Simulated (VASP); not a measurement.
A convergence study with VASP on CuAu (space group no. 123 when undisturbed): a few settings are varied, all else stays as given below, so the limit is that of these other settings. One atom is moved off its site, so that forces are finite.

```
AuCu
1.0
    2.81400     0.00000     0.00000
    0.00000     2.81400     0.00000
    0.00000     0.00000     3.68835
Cu Au
1 1
Direct
  0.00000   0.00000   0.01356
  0.50000   0.50000   0.50000
```

Method: PBEsol GGA, VASP's PBE PAW potentials (set 64) (plane waves; VASP 6.6.1). The last row used: 300 eV cut-off, 20×20×15 Γ-centred mesh, Gaussian smearing of 0.010 eV, potentials Cu Au.

Unless said otherwise, spin-orbit coupling is left out, though it shifts the bands of the heavy elements here.

```json
[
 {"setting": "SIGMA = 1.0", "E (eV/atom)": "-4.1659", "pressure (GPa)": "-4.77", "largest force (eV/Å)": "0.311", "irreducible k-points": "528"},
 {"setting": "SIGMA = 0.5", "E (eV/atom)": "-4.1737", "pressure (GPa)": "-5.28", "largest force (eV/Å)": "0.313", "irreducible k-points": "528"},
 {"setting": "SIGMA = 0.3", "E (eV/atom)": "-4.1737", "pressure (GPa)": "-5.36", "largest force (eV/Å)": "0.313", "irreducible k-points": "528"},
 {"setting": "SIGMA = 0.2", "E (eV/atom)": "-4.1737", "pressure (GPa)": "-5.39", "largest force (eV/Å)": "0.313", "irreducible k-points": "528"},
 {"setting": "SIGMA = 0.1", "E (eV/atom)": "?", "pressure (GPa)": "?", "largest force (eV/Å)": "0.313", "irreducible k-points": "528"},
 {"setting": "SIGMA = 0.05", "E (eV/atom)": "-4.1734", "pressure (GPa)": "-5.43", "largest force (eV/Å)": "0.313", "irreducible k-points": "528"},
 {"setting": "SIGMA = 0.02", "E (eV/atom)": "-4.1734", "pressure (GPa)": "-5.45", "largest force (eV/Å)": "0.313", "irreducible k-points": "528"},
 {"setting": "SIGMA = 0.01", "E (eV/atom)": "-4.1734", "pressure (GPa)": "-5.51", "largest force (eV/Å)": "0.313", "irreducible k-points": "528"}
]
```

**Question.** What belongs in the gaps?

**Answer.** 
- SIGMA = 0.1, E (eV/atom): -4.1735
- SIGMA = 0.1, pressure (GPa): -5.41

The jump in pressure at SIGMA = 0.01 is an artefact of the fixed k-mesh, which is too coarse for so narrow a smearing, and not a step towards the limit of zero width.

Left out are rungs that failed or repeat a setting and relaxations that didn't move; long series are thinned to 24 rows.

The structure is a typed CuAu crystal (space group no. 123). The cell was not relaxed at this level, it is distorted from the ideal structure.
